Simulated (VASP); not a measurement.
# SiCH₃Br: harmonic vibrations of a molecule

SiCH₃Br, molecule in box, 6 atoms in the cell. PBE, harmonic vibrations; PAW potentials C, Si, Br, H (PBE set).

## Input

INCAR.step1:
```
PREC = Accurate ; ENCUT = 400
EDIFF = 1E-8 ; ISMEAR = 0
SIGMA = 0.01 ; ISYM = 0
LREAL = F ; LASPH = T
NELM = 100 ; ALGO = Normal
LWAVE = F ; LCHARG = F
IBRION = 2 ; NSW = 60
ISIF = 2 ; EDIFFG = -0.002
POTIM = 0.5
```

INCAR.step2, as INCAR.step1 but for:
```
- IBRION = 2
- NSW = 60
- ISIF = 2
- EDIFFG = -0.002
- POTIM = 0.5
+ IBRION = 5
+ NFREE = 2
+ POTIM = 0.015
+ NSW = 1
```

KPOINTS:
```
k-points
0
Gamma
  1 1 1
```

POSCAR.step1:
```
SiH3CBr
1.0
   13.0000000000      0.0000000000      0.0000000000
    0.0000000000     12.0000000000      0.0000000000
    0.0000000000      0.0000000000     12.0000000000
C Si Br H
1 1 1 3
Direct
    0.4447115400      0.5483750000      0.4821333300
    0.4790346200      0.4534083300      0.6019500000
    0.6317807700      0.3905333300      0.5365833300
    0.5036038500      0.6129666700      0.4722166700
    0.3702192300      0.5883666700      0.4957500000
    0.4422807700      0.5017083300      0.4037166700
```

Commands (each step's output is kept before the next begins):
```
cat potpaw_PBE.64/C/POTCAR potpaw_PBE.64/Si/POTCAR potpaw_PBE.64/Br/POTCAR potpaw_PBE.64/H/POTCAR > POTCAR
cp INCAR.step1 INCAR
cp POSCAR.step1 POSCAR
mpirun -np 4 vasp_gam > vasp.out
cp CONTCAR POSCAR
cp INCAR.step2 INCAR
mpirun -np 4 vasp_gam > vasp.out
```

## Result

- Vibrations (cm⁻¹; a negative value is imaginary): 3044, 3025, 2949, 1383, 1374, 1194, 733, 636, 534, 375, 195, 49
- Zero-point energy (eV): 0.960
- Translations and rotations, which should read zero (cm⁻¹): -12, -5, 0, 0, 2, 10
- Vibrational entropy at 298 K (meV/K): 0.408
- Displaced cells: 36
- Ionic steps, all stages: 75
- Electronic steps, all stages: 1060

VASP 6.6.1 took 1434 s on 4 cores (AMD EPYC 7R43 (Zen 3)), a shared host.
